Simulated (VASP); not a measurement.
# LiH in VASP 6.6.1, single-point calculation

INCAR

```
SIGMA = 0.02
LCHARG = .FALSE.
ENCUT = 520
NBANDS = 9
LWAVE = .FALSE.
ISIF = 2
PREC = Accurate
NELM = 58
ISMEAR = -1
GGA = PE
IBRION = -1
LREAL = .FALSE.
EDIFF = 1E-7
NSW = 0
LASPH = .TRUE.
```

KPOINTS

```
KPOINTS created by Atomic Simulation Environment
0
Gamma
5 5 5
0 0 0
```

POSCAR

```
Li H
 1.0000000000000000
     0.0000000000000000    3.8986600000000000    3.8986600000000000
     3.8986600000000000    0.0000000000000000    3.8986600000000000
     3.8986600000000000    3.8986600000000000    0.0000000000000000
 Li  H
   1   1
Cartesian
  0.0000000000000000  0.0000000000000000  0.0000000000000000
  3.8986600000000005  3.8986600000000005  3.8986599999999996
```

The recommended PBE PAW datasets give the neutral cell 4 valence electrons.

Command

```
mpirun -np 1 vasp_std
```

**Question.** How does this run end, and what does it give?

**Answer.** It converged. Results: gap between bands v and c on the k mesh 1.80 eV; least direct gap on the k mesh 2.01 eV; pressure -2.6 GPa. Band v is the last that the valence electrons fill when counted band by band, and c is the next.

OSZICAR

```
N       E                     dE             d eps       ncg     rms          rms(c)
DAV:   1     0.299611388441E+01    0.29961E+01   -0.10611E+03   180   0.329E+02
DAV:   2    -0.355521336560E+01   -0.65513E+01   -0.65088E+01   234   0.533E+01
DAV:   3    -0.402773390496E+01   -0.47252E+00   -0.47247E+00   268   0.113E+01
DAV:   4    -0.403298177703E+01   -0.52479E-02   -0.52477E-02   242   0.134E+00
DAV:   5    -0.403304711265E+01   -0.65336E-04   -0.65335E-04   258   0.156E-01    0.431E+00
DAV:   6    -0.306421462288E+01    0.96883E+00   -0.21156E+00   203   0.236E+00    0.148E+00
DAV:   7    -0.297554716411E+01    0.88667E-01   -0.89633E-01   265   0.168E+00    0.906E-01
DAV:   8    -0.302097709286E+01   -0.45430E-01   -0.23980E-01   240   0.843E-01    0.588E-01
DAV:   9    -0.300583084557E+01    0.15146E-01   -0.12665E-01   262   0.662E-01    0.135E-01
DAV:  10    -0.300987769726E+01   -0.40469E-02   -0.22292E-02   258   0.338E-01    0.274E-01
DAV:  11    -0.300665332810E+01    0.32244E-02   -0.18186E-02   248   0.206E-01    0.170E-02
DAV:  12    -0.300669396568E+01   -0.40638E-04   -0.33041E-04   213   0.816E-02    0.379E-03
DAV:  13    -0.300670097834E+01   -0.70127E-05   -0.15146E-05   227   0.112E-02    0.895E-03
DAV:  14    -0.300669717056E+01    0.38078E-05   -0.20573E-05   286   0.740E-03    0.122E-03
DAV:  15    -0.300669737831E+01   -0.20775E-06   -0.61572E-07   212   0.319E-03    0.468E-04
DAV:  16    -0.300669744941E+01   -0.71106E-07   -0.63636E-08   268   0.805E-04
   1 F= -.30066974E+01 E0= -.30066974E+01  d E =-.204205E-11
```

These settings aren't sound, so the numbers aren't properties of the crystal.

The fault: cell typed in bohr.

On sound settings PBE gives a gap of 3.04 eV on its mesh and a pressure of -3.0 GPa for the intended cell.

The VASP run behind this (2 atoms in its input) took 16 s of wall time on one MPI rank of Intel Xeon Platinum 8488C. The host was shared with other jobs, which can slow a run.
